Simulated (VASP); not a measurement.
Computed with optB88-vdW, VASP's PBE PAW potentials (set 64) (plane waves; VASP).

A VASP calculation is set up with these files.

### POSCAR
```
HfB2
1
    1.5686871968    -2.7170461576     0.0000000000
    1.5686871968     2.7170461576     0.0000000000
    0.0000000000     0.0000000000     3.5081265613
Hf B
1 2
Direct
  0.0000000000   0.0000000000   0.0000000000
  0.3333330000   0.6666670000   0.5000000000
  0.6666670000   0.3333330000   0.5000000000
```

INCAR:
```
NEDOS=601   ! DOS grid
LMAXMIX=6   ! l cut-off of mixed one-centre charges
LEFG=.TRUE.
LWAVE=.FALSE.
NELM=100   ! most electronic steps
ISMEAR=-5
ISIF=2
ALGO=Normal
GGA=BO
LREAL=.FALSE.   ! projection in real space or not
LCHARG=.TRUE.
AGGAC=0.0
EDIFF=1E-7
LORBIT=11   ! lm-projected
PREC=Accurate
PARAM2=0.22
LASPH=.TRUE.   ! aspherical one-centre terms
LUSE_VDW=.TRUE.
ENCUT=520
PARAM1=0.1833333333
SYSTEM=HfB2
```

File KPOINTS:
```
Automatic
0
gamma
  13 13 10
```

POTCAR, in this order: Hf_pv B (PBE.64 set). Program: vasp_std.

Unless said otherwise, spin-orbit coupling is left out, though it shifts the bands of the heavy elements here.

Question: Estimate the energy per atom (σ→0), band gap (on the k-mesh).

Answer: 
| Quantity | Result |
|---|---|
| energy per atom (σ→0) | -7.418 eV/atom |
| band gap (on the k-mesh) | none (metal, semimetal or under 0.01 eV) |

**OSZICAR**
```
...
DAV:   9    -0.222535268009E+02    0.60874E-02   -0.36089E-02  3572   0.145E+00    0.296E-01
DAV:  10    -0.222535361129E+02   -0.93121E-05   -0.10840E-03  3696   0.289E-01    0.385E-01
DAV:  11    -0.222535621280E+02   -0.26015E-04   -0.97002E-05  3788   0.873E-02    0.159E-01
DAV:  12    -0.222535543454E+02    0.77826E-05   -0.71488E-06  3772   0.262E-02    0.355E-02
DAV:  13    -0.222535546293E+02   -0.28382E-06   -0.43584E-07  3740   0.703E-03    0.463E-03
DAV:  14    -0.222535549793E+02   -0.35006E-06   -0.16548E-08  2152   0.117E-03    0.270E-03
DAV:  15    -0.222535550536E+02   -0.74295E-07   -0.48045E-09  1944   0.658E-04
   1 F= -.22253555E+02 E0= -.22253555E+02  d E =0.000000E+00
```

The compound is HfB2 in the AlB2 type structure. It was relaxed first.
